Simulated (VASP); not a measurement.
```xyz
2
Lattice="1.3655 -2.3651 0.0000 1.3655 2.3651 0.0000 0.0000 0.0000 4.3062" Properties=species:S:1:pos:R:3 pbc="T T T"
Os     1.3655     0.7884     1.0766
Os     1.3655    -0.7884     3.2297
```

All values below come from PBEsol GGA, VASP's PBE PAW potentials (set 64) (plane waves; VASP). Numerical set-up: 480 eV cut-off, 18×18×10 Γ-centred mesh, first-order Methfessel-Paxton smearing of 0.10 eV, potentials Os.

Each row applies one change to this cell, which was relaxed at other settings and keeps the small stress of the first row; at a fixed cut-off the stress holds a Pulay part, so it need not integrate to ΔE exactly. Stress is in GPa, positive when the cell is compressed.

```tsv
change	ΔE (meV/atom)	σxx	σyy	σzz	largest shear component, with its sign (GPa)	largest force (eV/Å)
none	0.0	-0.60	-0.60	1.31	0.00	0.000
uniaxial strain of +0.5 % along z	0.3	-1.87	-1.87	-3.01	0.00	0.000
uniaxial strain of -0.5 % along z	1.6	0.75	0.75	5.76	0.00	0.000
uniaxial strain of +1.0 % along z	2.5	-3.07	-3.07	-7.17	0.00	0.000
uniaxial strain of -1.0 % along z	5.2	2.21	2.21	10.28	0.00	0.000
uniaxial strain of +1.5 % along z	6.5	-4.22	-4.22	-11.18	0.00	0.000
uniaxial strain of -1.5 % along z	…	…	…	…	…	…
uniaxial strain of +2.0 % along z	12.1	-5.31	-5.31	-15.04	0.00	0.000
uniaxial strain of -2.0 % along z	18.2	5.45	5.45	19.58	0.00	0.000
uniaxial strain of +2.5 % along z	19.4	-6.34	-6.34	-18.80	0.00	0.000
uniaxial strain of -2.5 % along z	…	…	…	…	…	…
uniaxial strain of +3.0 % along z	28.3	-7.28	-7.28	-22.46	0.00	0.000
uniaxial strain of -3.0 % along z	39.5	8.85	8.85	29.81	0.00	0.000
```

**Question.** Complete the blanks.

**Answer.** 
- uniaxial strain of -1.5 % along z, ΔE (meV/atom): 10.7
- uniaxial strain of -1.5 % along z, σxx: 3.79
- uniaxial strain of -1.5 % along z, σyy: 3.79
- uniaxial strain of -1.5 % along z, σzz: 14.86
- uniaxial strain of -1.5 % along z, largest shear component, with its sign (GPa): 0.00
- uniaxial strain of -1.5 % along z, largest force (eV/Å): 0.000
- uniaxial strain of -2.5 % along z, ΔE (meV/atom): 27.7
- uniaxial strain of -2.5 % along z, σxx: 7.15
- uniaxial strain of -2.5 % along z, σyy: 7.15
- uniaxial strain of -2.5 % along z, σzz: 24.54
- uniaxial strain of -2.5 % along z, largest shear component, with its sign (GPa): 0.00
- uniaxial strain of -2.5 % along z, largest force (eV/Å): 0.000

Failed runs are left out, and for metals the shear rows, which the mesh's noise covers.

The compound is Os in the hcp structure.
